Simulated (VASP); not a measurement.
These are rev-vdW-DF2, VASP's PBE PAW potentials (set 64) (plane waves; VASP 6.6.1) values and carry that method's errors.

The input files of a VASP run:

File POSCAR:
```
Cr
2.7976710
  0.9999998963   0.0000000000   0.0000000000
  0.0000000000   0.9999998963   0.0000000000
  0.0000000000   0.0000000000   0.9999998963
Cr
2
Cart
  0.0000000000   0.0000000000   0.0000000000
  0.4999999482   0.4999999482   0.4999999482
```

### KPOINTS
```
Automatic mesh
0
Gamma
13 13 13
0 0 0
```

**INCAR**
```
SYSTEM = Cr
PREC = Accurate
ENCUT = 520
EDIFF = 1E-7
NELM = 100
ALGO = Normal
LREAL = .FALSE.
LASPH = .TRUE.
ISMEAR = 1
SIGMA = 0.1
GGA = MK
PARAM1 = 0.1234568
PARAM2 = 0.7114
ZAB_VDW = -1.8867
LUSE_VDW = .TRUE.
AGGAC = 0.0
LMAXMIX = 4
LWAVE = .FALSE.
LCHARG = .FALSE.
ISIF = 2
```

POTCAR, in this order: Cr_pv (PBE.64 set). Program: vasp_std.

Predict the energy per atom (σ→0), pressure, band gap (on the k-mesh).

The energy per atom (σ→0) is -6.963 eV/atom and the band gap (on the k-mesh) is none (metal, semimetal or under 0.01 eV). The pressure comes out as 92.1 kbar.

**OSZICAR**
```
...
DAV:  10    -0.139253813273E+02   -0.19546E-04   -0.26061E-04  3344   0.210E-01    0.623E-02
DAV:  11    -0.139253464896E+02    0.34838E-04   -0.24028E-04  2816   0.201E-01    0.790E-03
DAV:  12    -0.139253468978E+02   -0.40825E-06   -0.23502E-06  3408   0.166E-02    0.803E-03
DAV:  13    -0.139253474619E+02   -0.56405E-06   -0.62538E-07  2832   0.107E-02    0.334E-03
DAV:  14    -0.139253479327E+02   -0.47080E-06   -0.17269E-08  1392   0.183E-03    0.207E-03
DAV:  15    -0.139253478167E+02    0.11597E-06   -0.29748E-08  1384   0.204E-03    0.890E-04
DAV:  16    -0.139253477673E+02    0.49389E-07   -0.97981E-09  1352   0.908E-04
   1 F= -.13925348E+02 E0= -.13925387E+02  d E =0.116423E-03
```

The crystal is non-magnetic bcc Cr in the two-atom cubic cell. This cell is one point of a volume scan, at 0.97 of the reference volume. The run is not spin-polarised, so no magnetic state was tried.
